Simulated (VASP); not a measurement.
A convergence study with VASP on TiO$_{2}$ (rutile): a few settings are varied, all else stays as given below, so the limit is that of these other settings.

```
TiO2
1.0
    4.59000     0.00000     0.00000
    0.00000     4.59000     0.00000
    0.00000     0.00000     2.96000
Ti O
2 4
Direct
  0.00000   0.00000   0.00000
  0.50000   0.50000   0.50000
  0.30500   0.30500   0.00000
  0.80500   0.19500   0.50000
  0.19500   0.80500   0.50000
  0.69500   0.69500   0.00000
```

Level of theory: LDA (Ceperley-Alder, Perdew-Zunger), VASP's LDA PAW potentials (set 64) (plane waves; VASP). The last row used: 700 eV cut-off, 10×10×14 Γ-centred mesh, second-order Methfessel-Paxton smearing of 0.050 eV, potentials Ti_sv O.

Gaps are read on the run's mesh, which can miss a band edge.

| setting | E (eV/atom) | pressure (GPa) | largest force (eV/Å) | gap on the mesh (eV) | irreducible k-points |
|---|---|---|---|---|---|
| ISMEAR = -1, SIGMA = 0.01, 3×3×4 mesh | -9.7917 | -7.05 | 0.008 | 1.778 | 9 |
| ISMEAR = -1, SIGMA = 0.1, 3×3×4 mesh | -9.7917 | -7.05 | 0.008 | 1.778 | 9 |
| ISMEAR = 0, SIGMA = 0.01, 3×3×4 mesh | -9.7917 | -7.05 | 0.008 | 1.778 | 9 |
| ISMEAR = 0, SIGMA = 0.2, 3×3×4 mesh | -9.7917 | -7.05 | 0.008 | 1.778 | 9 |
| ISMEAR = 1, SIGMA = 0.01, 3×3×4 mesh | -9.7917 | -7.05 | 0.008 | 1.778 | 9 |
| ISMEAR = 1, SIGMA = 0.2, 3×3×4 mesh | -9.7917 | -7.05 | 0.008 | 1.778 | 9 |
| ISMEAR = 2, SIGMA = 0.01, 3×3×4 mesh | -9.7917 | -7.05 | 0.008 | 1.778 | 9 |
| ISMEAR = 2, SIGMA = 0.1, 3×3×4 mesh | -9.7917 | -7.05 | 0.008 | 1.778 | 9 |
| ISMEAR = 2, SIGMA = 0.4, 3×3×4 mesh | -9.7917 | -7.05 | ___ | 1.778 | 9 |
| ISMEAR = -1, SIGMA = 0.1, 6×6×8 mesh | -9.7941 | -7.11 | 0.005 | 1.785 | 50 |
| ISMEAR = -1, SIGMA = 0.4, 6×6×8 mesh | -9.7772 | -6.25 | 0.069 | 1.871 | 50 |
| ISMEAR = 0, SIGMA = 0.1, 6×6×8 mesh | -9.7941 | -7.11 | 0.005 | 1.785 | 50 |
| ISMEAR = 1, SIGMA = 0.01, 6×6×8 mesh | -9.7941 | -7.11 | 0.005 | 1.785 | 50 |
| ISMEAR = 1, SIGMA = 0.1, 6×6×8 mesh | -9.7941 | -7.11 | 0.005 | 1.785 | 50 |
| ISMEAR = 1, SIGMA = 0.4, 6×6×8 mesh | -9.7943 | -7.14 | 0.010 | 1.786 | 50 |
| ISMEAR = 2, SIGMA = 0.1, 6×6×8 mesh | -9.7941 | -7.11 | 0.005 | 1.785 | 50 |
| ISMEAR = 2, SIGMA = 0.4, 6×6×8 mesh | ___ | -7.11 | 0.005 | ___ | 50 |
| ISMEAR = -1, SIGMA = 0.05, 10×10×14 mesh | -9.7941 | -7.11 | 0.005 | 1.785 | 168 |
| ISMEAR = -1, SIGMA = 0.2, 10×10×14 mesh | -9.7935 | -7.09 | 0.007 | 1.788 | 168 |
| ISMEAR = 0, SIGMA = 0.1, 10×10×14 mesh | -9.7941 | -7.11 | 0.005 | 1.785 | 168 |
| ISMEAR = 0, SIGMA = 0.4, 10×10×14 mesh | -9.7941 | -7.11 | 0.005 | 1.785 | 168 |
| ISMEAR = 1, SIGMA = 0.05, 10×10×14 mesh | -9.7941 | -7.11 | 0.005 | 1.785 | 168 |
| ISMEAR = 1, SIGMA = 0.4, 10×10×14 mesh | -9.7943 | -7.14 | 0.010 | 1.786 | 168 |
| ISMEAR = 2, SIGMA = 0.05, 10×10×14 mesh | -9.7941 | -7.11 | 0.005 | 1.785 | 168 |

Complete the blanks.

- ISMEAR = 2, SIGMA = 0.4, 6×6×8 mesh, E (eV/atom): -9.7940
- ISMEAR = 2, SIGMA = 0.4, 6×6×8 mesh, gap on the mesh (eV): 1.784
- ISMEAR = 2, SIGMA = 0.4, 3×3×4 mesh, largest force (eV/Å): 0.009

VASP warned of too few bands at ISMEAR = -1, SIGMA = 0.4, 6×6×8 mesh.

Left out are rungs that failed or repeat a setting and relaxations that didn't move; long series are thinned to 24 rows.

The compound is TiO2 in the rutile structure. The cell was not relaxed at this level.
